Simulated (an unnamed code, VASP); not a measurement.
# LiAlF4 in two plane-wave programs, part 2 of 3

Wanted: the spread between two codes on one cell, functional and k mesh. The cell is generated by rule, not measured, and may not be a known phase. The cell is taken from a series of runs on this material, whose earlier steps may have relaxed, scaled, displaced or heated it; both programs get it as it stands.

VASP 6.6.1 and the unnamed code.

So far: The structure; the unnamed code: zone-centre phonons, PBEsol.

## 3. VASP: zone-centre phonons, PBEsol

Level of this step: PBEsol; plane waves and PAW (Li_sv, Al, F); invented cell (VASP).

The same cell, functional and mesh now go to VASP, with its own data sets.

Lines of VASP's logs that name or quote its potential files are left out.

Contents of INCAR:

```
SYSTEM = LiAlF4
PREC = Accurate
ENCUT = 750
EDIFF = 1E-08
NELM = 120
ISMEAR = 0
SIGMA = 0.01
LREAL = .FALSE.
ALGO = Normal
GGA = PS
NBANDS = 23
LORBIT = 11
LWAVE = .FALSE.
LCHARG = .FALSE.
ISIF = 2
IBRION = 8
LASPH = .TRUE.
GGA_COMPAT = .FALSE.
EFERMI = MIDGAP
KPAR = 2
```

Contents of POSCAR:

```
LiAlF4
1.0
    3.5663032145      0.0000000000      0.0000000000
    0.0000000000      3.5663032145      0.0000000000
    0.0000000000      0.0000000000      6.0600492960
Li Al F
1 1 4
Direct
    0.5000000000      0.5000000000      0.5000000000
    1.0000000000      1.0000000000      0.0000000000
    0.5000000000      1.0000000000      0.0000000000
    1.0000000000      0.5000000000      0.0000000000
    1.0000000000      1.0000000000      0.2953455764
    1.0000000000      1.0000000000      0.7046544236
```

Contents of KPOINTS:

```
Automatic mesh
0
Gamma
6 6 4
0 0 0
```

The projector-augmented-wave data sets are Li_sv, Al and F (PBE family, release 64).

Started as:

```sh
$ mpirun -np 2 vasp_std
```

The log of the run:

```text
[banner, memory and clock lines left out]
running    2 mpi-ranks, on    1 nodes
 distrk:  each k-point on    1 cores,    2 groups
 distr:  one band on    1 cores,    1 groups

 POSCAR found type information on POSCAR LiAlF
 POSCAR found :  3 types and       6 ions
|                                                                             |
|               ----> ADVICE to this user running VASP <----                  |
|                                                                             |
|     You enforced a specific xc type in the INCAR file but a different       |
|     [... a line on the potential file left out ...]
|     I HOPE YOU KNOW WHAT YOU ARE DOING!                                     |
|                                                                             |

 LDA part: xc-table for (Slater+PW92), standard interpolation
 POSCAR, INCAR and KPOINTS ok, starting setup
 FFT: planning ... GRIDC
 FFT: planning ... GRID_SOFT
 FFT: planning ... GRID
 WAVECAR not read
 entering main loop
       N       E                     dE             d eps       ncg     rms          rms(c)
DAV:   1     0.283743093322E+03    0.28374E+03   -0.21931E+04  1388   0.187E+03
DAV:   2    -0.160580082500E+02   -0.29980E+03   -0.28738E+03  1759   0.393E+02
DAV:   3    -0.338222326973E+02   -0.17764E+02   -0.17653E+02  1893   0.947E+01
DAV:   4    -0.350347963781E+02   -0.12126E+01   -0.12114E+01  2095   0.130E+01
DAV:   5    -0.350545458196E+02   -0.19749E-01   -0.19749E-01  1748   0.170E+00    0.959E+00
DAV:   6    -0.327159833131E+02    0.23386E+01   -0.88171E+00  1576   0.202E+01    0.385E+00
DAV:   7    -0.326572558415E+02    0.58727E-01   -0.15675E-01  1751   0.272E+00    0.207E+00
DAV:   8    -0.326413599836E+02    0.15896E-01   -0.58014E-02  1833   0.231E+00    0.391E-01
DAV:   9    -0.326458328590E+02   -0.44729E-02   -0.16760E-02  1881   0.839E-01    0.202E-01
DAV:  10    -0.326467473336E+02   -0.91447E-03   -0.11704E-03  1806   0.251E-01    0.103E-01
DAV:  11    -0.326472677865E+02   -0.52045E-03   -0.10484E-03  1394   0.274E-01    0.261E-02
DAV:  12    -0.326472772678E+02   -0.94813E-05   -0.58284E-05  1709   0.600E-02    0.132E-02
DAV:  13    -0.326472794081E+02   -0.21402E-05   -0.14091E-05  1739   0.302E-02    0.520E-03
DAV:  14    -0.326472790123E+02    0.39578E-06   -0.29748E-06  1905   0.183E-02    0.948E-04
DAV:  15    -0.326472790713E+02   -0.59046E-07   -0.29736E-07  1569   0.443E-03    0.956E-04
DAV:  16    -0.326472790940E+02   -0.22640E-07   -0.85025E-08  1521   0.247E-03    0.236E-04
DAV:  17    -0.326472790915E+02    0.24411E-08   -0.65504E-09  1222   0.651E-04
   1 F= -.32647279E+02 E0= -.32647279E+02  d E =0.000000E+00
 Linear response reoptimize wavefunctions to high precision
DAV:   1    -0.326472790906E+02    0.92678E-09   -0.89822E-10  1033   0.225E-04
DAV:   2    -0.326472790906E+02   -0.24556E-10   -0.93208E-11   935   0.706E-05
 Linear response DOF=           9
 Linear response progress:
  Degree of freedom:   1/  9
       N       E                     dE             d eps       ncg     rms          rms(c)
RMM:   1    -0.145476342495E+00   -0.14548E+00   -0.10155E+00  3292   0.524E+00
RMM:   2    -0.147822177892E+00   -0.23458E-02   -0.14712E-02  3821   0.390E-01    0.179E-01
RMM:   3    -0.147242266708E+00    0.57991E-03   -0.25528E-03  3987   0.162E-01    0.989E-02
RMM:   4    -0.146720357962E+00    0.52191E-03   -0.10153E-04  3944   0.607E-02    0.771E-03
RMM:   5    -0.146783151630E+00   -0.62794E-04   -0.24135E-05  4462   0.222E-02    0.289E-03
RMM:   6    -0.147021199894E+00   -0.23805E-03   -0.62891E-06  4270   0.117E-02    0.671E-04
RMM:   7    -0.147066530348E+00   -0.45330E-04   -0.26874E-06  4509   0.535E-03    0.164E-04
RMM:   8    -0.147072258162E+00   -0.57278E-05   -0.16132E-06  4548   0.316E-03    0.687E-05
RMM:   9    -0.147067328489E+00    0.49297E-05   -0.11586E-06  4531   0.227E-03    0.237E-05
RMM:  10    -0.147067980390E+00   -0.65190E-06   -0.85005E-07  4428   0.175E-03    0.782E-06
RMM:  11    -0.147067901916E+00    0.78474E-07   -0.61226E-07  4675   0.139E-03    0.747E-06
RMM:  12    -0.147067923411E+00   -0.21495E-07   -0.46836E-07  3648   0.112E-03    0.103E-05
RMM:  13    -0.147067928424E+00   -0.50131E-08   -0.32025E-07  4039   0.923E-04    0.131E-05
RMM:  14    -0.147067940988E+00   -0.12564E-07   -0.25425E-07  3647   0.761E-04    0.154E-05
RMM:  15    -0.147067974868E+00   -0.33880E-07   -0.20188E-07  3480   0.630E-04    0.168E-05
RMM:  16    -0.147067978818E+00   -0.39498E-08   -0.14711E-07  2960   0.525E-04    0.183E-05
RMM:  17    -0.147067983171E+00   -0.43539E-08   -0.14246E-07  2682   0.440E-04    0.198E-05
RMM:  18    -0.147067986587E+00   -0.34156E-08   -0.10757E-07  2590   0.370E-04    0.210E-05
RMM:  19    -0.147067995781E+00   -0.91938E-08   -0.78527E-08  2381   0.312E-04    0.219E-05
 first order change of Fermi-energy  -0.20721E-04
[...]
force on displaced ion       1 direction 3 :  -0.000   0.000  -0.455
 Linear response progress:
  Degree of freedom:   3/  9
       N       E                     dE             d eps       ncg     rms          rms(c)
RMM:   1    -0.883444426865E-02   -0.88344E-02    0.54097E-02  4556   0.930E-01
RMM:   2    -0.845605485787E-02    0.37839E-03   -0.76483E-04  3747   0.156E-01    0.829E-02
[...]
RMM:   6    -0.536719379838E+00    0.51269E-04   -0.16496E-06  4092   0.720E-03    0.212E-03
RMM:   7    -0.536732543582E+00   -0.13164E-04   -0.16387E-07  4243   0.224E-03    0.541E-04
RMM:   8    -0.536726747951E+00    0.57956E-05   -0.42674E-08  4233   0.864E-04    0.133E-04
RMM:   9    -0.536726958403E+00   -0.21045E-06   -0.82613E-09  4347   0.329E-04    0.400E-05
RMM:  10    -0.536727142086E+00   -0.18368E-06    0.13119E-08  4438   0.119E-04    0.738E-06
RMM:  11    -0.536727145153E+00   -0.30676E-08   -0.24729E-08  4603   0.491E-05    0.173E-06
 first order change of Fermi-energy   0.43334E-04
 force on displaced ion       3 direction 1 : -26.788  -0.000   0.000
 Linear response progress:
  Degree of freedom:   6/  9
       N       E                     dE             d eps       ncg     rms          rms(c)
RMM:   1    -0.532017459239E+00   -0.53202E+00    0.59422E-01  3718   0.365E+00
RMM:   2    -0.529394104638E+00    0.26234E-02   -0.68220E-03  3552   0.520E-01    0.991E-02
RMM:   3    -0.530865665173E+00   -0.14716E-02   -0.63178E-04  3493   0.131E-01    0.524E-02
RMM:   4    -0.532664548814E+00   -0.17989E-02   -0.29605E-04  3481   0.900E-02    0.106E-02
RMM:   5    -0.532824635157E+00   -0.16009E-03   -0.14971E-05  3955   0.198E-02    0.283E-03
RMM:   6    -0.532757806320E+00    0.66829E-04   -0.19047E-06  3990   0.656E-03    0.585E-04
RMM:   7    -0.532767487153E+00   -0.96808E-05   -0.33061E-07  4265   0.216E-03    0.202E-04
RMM:   8    -0.532766757202E+00    0.72995E-06   -0.64434E-08  4266   0.844E-04    0.721E-05
RMM:   9    -0.532766823991E+00   -0.66790E-07   -0.81266E-09  4433   0.309E-04    0.171E-05
RMM:  10    -0.532766851991E+00   -0.27999E-07   -0.19955E-08  4574   0.119E-04    0.480E-06
RMM:  11    -0.532766814473E+00    0.37517E-07   -0.75210E-09  4498   0.504E-05    0.147E-06
RMM:  12    -0.532766819747E+00   -0.52734E-08   -0.99619E-09  4124   0.202E-05    0.381E-07
 first order change of Fermi-energy   0.99239E-04
 force on displaced ion       3 direction 2 :   0.000  -3.522   0.000
 Linear response progress:
  Degree of freedom:   7/  9
       N       E                     dE             d eps       ncg     rms          rms(c)
RMM:   1    -0.544298661868E+00   -0.54430E+00    0.63859E-01  3903   0.379E+00
RMM:   2    -0.542213518846E+00    0.20851E-02   -0.10333E-02  3605   0.586E-01    0.101E-01
RMM:   3    -0.543595346727E+00   -0.13818E-02   -0.63098E-04  3640   0.140E-01    0.526E-02
RMM:   4    -0.545202960536E+00   -0.16076E-02   -0.32606E-04  3490   0.968E-02    0.111E-02
RMM:   5    -0.545403515123E+00   -0.20055E-03   -0.27902E-05  4084   0.264E-02    0.599E-03
RMM:   6    -0.545301392292E+00    0.10212E-03   -0.31237E-06  3847   0.123E-02    0.164E-03
RMM:   7    -0.545318676262E+00   -0.17284E-04   -0.54482E-07  4172   0.369E-03    0.108E-03
RMM:   8    -0.545307310226E+00    0.11366E-04   -0.22404E-07  3966   0.282E-03    0.188E-04
RMM:   9    -0.545305828295E+00    0.14819E-05   -0.25220E-08  4382   0.785E-04    0.863E-05
RMM:  10    -0.545306727836E+00   -0.89954E-06   -0.13679E-08  4211   0.332E-04    0.179E-05
RMM:  11    -0.545306642545E+00    0.85291E-07   -0.30134E-08  4504   0.119E-04    0.734E-06
RMM:  12    -0.545306666136E+00   -0.23591E-07    0.27910E-09  4556   0.492E-05    0.259E-06
RMM:  13    -0.545306665516E+00    0.61958E-09   -0.59162E-09  4466   0.209E-05    0.660E-07
 first order change of Fermi-energy   0.89085E-05
 force on displaced ion       3 direction 3 :   0.000   0.000  -4.420
 Linear response progress:
  Degree of freedom:   8/  9
       N       E                     dE             d eps       ncg     rms          rms(c)
RMM:   1    -0.534533848790E+00   -0.53453E+00    0.53866E-01  4885   0.387E+00
RMM:   2    -0.530400142781E+00    0.41337E-02   -0.15645E-02  4361   0.697E-01    0.818E-02
RMM:   3    -0.531786747444E+00   -0.13866E-02   -0.13652E-03  4497   0.161E-01    0.472E-02
RMM:   4    -0.533374220006E+00   -0.15875E-02   -0.30310E-04  4380   0.929E-02    0.114E-02
RMM:   5    -0.533531358805E+00   -0.15714E-03   -0.37887E-05  4934   0.276E-02    0.472E-03
RMM:   6    -0.533446233190E+00    0.85126E-04   -0.61626E-06  4754   0.123E-02    0.127E-03
RMM:   7    -0.533467478554E+00   -0.21245E-04   -0.99926E-07  5373   0.426E-03    0.498E-04
RMM:   8    -0.533467968739E+00   -0.49019E-06   -0.17068E-07  5311   0.179E-03    0.113E-04
RMM:   9    -0.533467709523E+00    0.25922E-06   -0.20452E-08  5664   0.660E-04    0.548E-05
RMM:  10    -0.533467844214E+00   -0.13469E-06    0.12789E-07  5728   0.238E-04    0.531E-06
RMM:  11    -0.533467855290E+00   -0.11076E-07   -0.57041E-08  5901   0.971E-05    0.196E-06
RMM:  12    -0.533467850244E+00    0.50463E-08    0.10464E-08  5714   0.384E-05    0.866E-07
 first order change of Fermi-energy   0.93603E-04
 force on displaced ion       5 direction 1 :  -1.998   0.000  -0.000
 Linear response progress:
  Degree of freedom:   9/  9
       N       E                     dE             d eps       ncg     rms          rms(c)
RMM:   1    -0.551001164293E+00   -0.55100E+00    0.68336E-01  2594   0.406E+00
RMM:   2    -0.544011310013E+00    0.69899E-02   -0.15535E-02  2373   0.656E-01    0.168E-01
RMM:   3    -0.545168940198E+00   -0.11576E-02   -0.19607E-03  2523   0.226E-01    0.806E-02
RMM:   4    -0.546153862613E+00   -0.98492E-03   -0.35997E-04  2479   0.998E-02    0.339E-02
RMM:   5    -0.546826549544E+00   -0.67269E-03   -0.15302E-04  2565   0.603E-02    0.987E-03
RMM:   6    -0.546658145523E+00    0.16840E-03   -0.19396E-05  2628   0.254E-02    0.421E-03
RMM:   7    -0.546646537735E+00    0.11608E-04   -0.39628E-06  2743   0.984E-03    0.153E-03
RMM:   8    -0.546629347122E+00    0.17191E-04   -0.47874E-07  2737   0.409E-03    0.773E-04
RMM:   9    -0.546633196318E+00   -0.38492E-05   -0.14355E-07  2790   0.184E-03    0.164E-04
RMM:  10    -0.546633433038E+00   -0.23672E-06    0.23424E-07  2990   0.661E-04    0.930E-05
RMM:  11    -0.546632947529E+00    0.48551E-06    0.33189E-08  2830   0.330E-04    0.444E-05
RMM:  12    -0.546633184701E+00   -0.23717E-06    0.58927E-08  2938   0.172E-04    0.201E-05
RMM:  13    -0.546633117456E+00    0.67245E-07    0.74364E-08  2965   0.865E-05    0.742E-06
RMM:  14    -0.546633132730E+00   -0.15274E-07    0.50074E-08  3005   0.391E-05    0.161E-06
RMM:  15    -0.546633128996E+00    0.37344E-08    0.46459E-09  2744   0.173E-05    0.536E-07
 first order change of Fermi-energy   0.18059E+00
 force on displaced ion       5 direction 3 :  -0.000  -0.000 -16.530
 Linear response finished
```

Hardware: 2 MPI ranks of Intel Xeon Platinum 8375C at 2.90GHz (Ice Lake), shared host.

[end of part 2 of 3]

[Lines on the potential files, build, host, timing and source positions are cut from VASP's logs without a mark.]

[Logs are printed without paths, hosts, clocks, repeated set-up lines and the standing remarks that a program may print on its own settings, such as how far it seeks lower states.]

[Hosts, paths, dates, database ids (printed as entryN), source tags and the programs' standing remarks are cut or masked in the printed files.]

[VASP runs that did not converge can be left out without a line of their own.]
